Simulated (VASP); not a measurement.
OSZICAR of a VASP run on AlSb (zinc blende):

File OSZICAR:
```
       N       E                     dE             d eps       ncg     rms          rms(c)
DAV:   1     0.184997986724E+02    0.18500E+02   -0.28482E+03   320   0.734E+02
DAV:   2    -0.701859148096E+01   -0.25518E+02   -0.24782E+02   400   0.881E+01
DAV:   3    -0.768815235747E+01   -0.66956E+00   -0.66956E+00   448   0.177E+01
DAV:   4    -0.769293437061E+01   -0.47820E-02   -0.47820E-02   448   0.181E+00
DAV:   5    -0.769295522391E+01   -0.20853E-04   -0.20853E-04   448   0.111E-01    0.347E+00
DAV:   6    -0.765723494669E+01    0.35720E-01   -0.82053E-02   352   0.141E+00    0.214E+00
DAV:   7    -0.765439171803E+01    0.28432E-02   -0.75717E-02   376   0.161E+00    0.412E-01
DAV:   8    -0.765694190611E+01   -0.25502E-02   -0.79574E-03   344   0.522E-01    0.913E-02
DAV:   9    -0.765769046626E+01   -0.74856E-03   -0.96262E-04   400   0.205E-01    0.388E-02
DAV:  10    -0.765789214399E+01   -0.20168E-03   -0.22118E-04   384   0.932E-02    0.136E-02
DAV:  11    -0.765798356065E+01   -0.91417E-04   -0.24908E-04   352   0.103E-01    0.990E-03
DAV:  12    -0.765798599683E+01   -0.24362E-05   -0.46400E-06   456   0.174E-02    0.317E-03
DAV:  13    -0.765798624246E+01   -0.24563E-06   -0.51075E-07   328   0.443E-03
   1 F= -.76579862E+01 E0= -.76579862E+01  d E =-.765799E+01
```

### Question
Which electronic solver shows in the log?

### Answer
It is blocked Davidson (ALGO = Normal, or the opening steps of other solvers). The INCAR had ALGO = Normal.

### Question
Can the final energy be trusted as converged?

### Answer
Self-consistency was reached. It stopped with EDIFF = 1E-6, NELM = 100, NSW = 60 and EDIFFG = -0.01 after 1 ionic step (RPBE GGA, plane waves, VASP's PBE PAW potentials (set 64)).

The compound is AlSb in the zinc blende structure. It was relaxed first, which changed the volume by +7 %. The start is the result of an earlier pass.
